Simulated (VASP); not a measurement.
OSZICAR of a VASP run on Na₂S (antifluorite):

### OSZICAR
```
       N       E                     dE             d eps       ncg     rms          rms(c)
DAV:   1     0.135270075602E+03    0.13527E+03   -0.93567E+03   280   0.125E+03
DAV:   2    -0.181447589374E+01   -0.13708E+03   -0.13492E+03   334   0.339E+02
DAV:   3    -0.109965468985E+02   -0.91821E+01   -0.91562E+01   316   0.914E+01
DAV:   4    -0.111500197107E+02   -0.15347E+00   -0.15339E+00   358   0.136E+01
DAV:   5    -0.111534258501E+02   -0.34061E-02   -0.34061E-02   354   0.183E+00    0.341E+00
DAV:   6    -0.104257307336E+02    0.72770E+00   -0.16017E+00   352   0.738E+00    0.261E+00
DAV:   7    -0.103696901768E+02    0.56041E-01   -0.19595E-01   330   0.238E+00    0.161E+00
DAV:   8    -0.103705093976E+02   -0.81922E-03   -0.12525E-02   304   0.113E+00    0.420E-01
DAV:   9    -0.103707459376E+02   -0.23654E-03   -0.89977E-04   358   0.227E-01    0.247E-01
DAV:  10    -0.103715792705E+02   -0.83333E-03   -0.98108E-04   280   0.181E-01    0.797E-02
DAV:  11    -0.103715775650E+02    0.17056E-05   -0.12233E-05   358   0.358E-02    0.334E-02
DAV:  12    -0.103715853472E+02   -0.77822E-05   -0.15312E-05   280   0.377E-02    0.132E-02
DAV:  13    -0.103715854147E+02   -0.67578E-07   -0.12389E-06   334   0.758E-03    0.271E-03
DAV:  14    -0.103715853697E+02    0.45072E-07   -0.15462E-07   310   0.306E-03    0.167E-03
DAV:  15    -0.103715853953E+02   -0.25644E-07   -0.19546E-08   256   0.125E-03    0.286E-04
DAV:  16    -0.103715854031E+02   -0.77903E-08   -0.24079E-09   152   0.373E-04
   1 F= -.10371585E+02 E0= -.10371585E+02  d E =-.103716E+02
```

Q: Which electronic solver shows in the log?

A: It is blocked Davidson (ALGO = Normal, or the opening steps of other solvers). The INCAR had ALGO = Normal.

Q: Can the final energy be trusted as converged?

A: Self-consistency was reached. It stopped with EDIFF = 1E-8, NELM = 100, NSW = 30 and EDIFFG = -0.001 after 1 ionic step (PBEsol GGA, plane waves, VASP's PBE PAW potentials (set 64)).

The compound is Na2S in the antifluorite structure. It was relaxed first. The start is the result of an earlier pass.
